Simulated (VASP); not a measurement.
Here is the system:

```
CeO2
1.0
    0.00000     2.69865     2.69865
    2.69865     0.00000     2.69865
    2.69865     2.69865     0.00000
Ce O
1 2
Direct
  0.00000   0.00000   0.00000
  0.25000   0.25000   0.25000
  0.75000   0.75000   0.75000
```

Level of theory: PBEsol GGA, VASP's PBE PAW potentials (set 64) (plane waves; VASP). Numerical set-up: 600 eV cut-off, 10×10×10 Γ-centred mesh, Gaussian smearing of 0.050 eV, potentials Ce O.

Each row applies one change to this cell, which was relaxed at other settings and keeps the small stress of the first row; at a fixed cut-off the stress holds a Pulay part, so it need not integrate to ΔE exactly. Stress is in GPa, positive when the cell is compressed; gaps are those on the k-mesh, and 0.00 means metallic.

```json
[
 {"change": "none", "ΔE (meV/atom)": "0.0", "σxx": "0.00", "σyy": "0.00", "σzz": "0.00", "largest shear component, with its sign (GPa)": "0.00", "largest force (eV/Å)": "0.000", "gap (eV)": "1.99"},
 {"change": "shear strain γ_xy = +0.5 % with the ions relaxed", "ΔE (meV/atom)": "0.1", "σxx": "0.01", "σyy": "0.01", "σzz": "0.01", "largest shear component, with its sign (GPa)": "-0.29", "largest force (eV/Å)": "0.003", "gap (eV)": "1.99"},
 {"change": "shear strain γ_xy = -0.5 % with the ions relaxed", "ΔE (meV/atom)": "0.1", "σxx": "0.01", "σyy": "0.01", "σzz": "0.01", "largest shear component, with its sign (GPa)": "0.30", "largest force (eV/Å)": "0.004", "gap (eV)": "1.99"},
 {"change": "shear strain γ_xy = +1.0 % with the ions relaxed", "ΔE (meV/atom)": "0.3", "σxx": "0.03", "σyy": "0.03", "σzz": "0.01", "largest shear component, with its sign (GPa)": "-0.59", "largest force (eV/Å)": "0.002", "gap (eV)": "1.99"},
 {"change": "shear strain γ_xy = -1.0 % with the ions relaxed", "ΔE (meV/atom)": "0.3", "σxx": "0.03", "σyy": "0.03", "σzz": "0.01", "largest shear component, with its sign (GPa)": "0.58", "largest force (eV/Å)": "0.000", "gap (eV)": "1.99"},
 {"change": "shear strain γ_xy = +1.5 % with the ions relaxed", "ΔE (meV/atom)": "0.6", "σxx": "0.06", "σyy": "0.06", "σzz": "0.02", "largest shear component, with its sign (GPa)": "-0.87", "largest force (eV/Å)": "0.001", "gap (eV)": "1.98"},
 {"change": "shear strain γ_xy = -1.5 % with the ions relaxed", "ΔE (meV/atom)": "0.6", "σxx": "0.06", "σyy": "0.06", "σzz": "0.02", "largest shear component, with its sign (GPa)": "0.88", "largest force (eV/Å)": "0.002", "gap (eV)": "1.98"},
 {"change": "shear strain γ_xy = +2.0 % with the ions relaxed", "ΔE (meV/atom)": "1.0", "σxx": "0.10", "σyy": "0.10", "σzz": "0.03", "largest shear component, with its sign (GPa)": "-1.20", "largest force (eV/Å)": "0.000", "gap (eV)": "1.98"},
 {"change": "shear strain γ_xy = -2.0 % with the ions relaxed", "ΔE (meV/atom)": "1.0", "σxx": "0.10", "σyy": "0.10", "σzz": "0.03", "largest shear component, with its sign (GPa)": "1.20", "largest force (eV/Å)": "0.000", "gap (eV)": "1.98"},
 {"change": "shear strain γ_xy = +2.5 % with the ions relaxed", "ΔE (meV/atom)": "1.5", "σxx": "0.15", "σyy": "0.15", "σzz": "0.05", "largest shear component, with its sign (GPa)": "-1.50", "largest force (eV/Å)": "0.001", "gap (eV)": "1.98"},
 {"change": "shear strain γ_xy = -2.5 % with the ions relaxed", "ΔE (meV/atom)": "1.5", "σxx": "0.15", "σyy": "0.15", "σzz": "0.05", "largest shear component, with its sign (GPa)": "1.50", "largest force (eV/Å)": "0.001", "gap (eV)": "1.98"},
 {"change": "shear strain γ_xy = +3.0 % with the ions relaxed", "ΔE (meV/atom)": "2.2", "σxx": "0.21", "σyy": "0.21", "σzz": "0.08", "largest shear component, with its sign (GPa)": "-1.81", "largest force (eV/Å)": "0.004", "gap (eV)": "1.98"},
 {"change": "shear strain γ_xy = -3.0 % with the ions relaxed", "ΔE (meV/atom)": "2.2", "σxx": "0.21", "σyy": "0.21", "σzz": "0.07", "largest shear component, with its sign (GPa)": "1.81", "largest force (eV/Å)": "0.002", "gap (eV)": "1.98"}
]
```

Failed runs are left out, and for metals the shear rows, which the mesh's noise covers.

The compound is CeO2 in the fluorite structure. The run is not spin-polarised, so no magnetic state was tried.
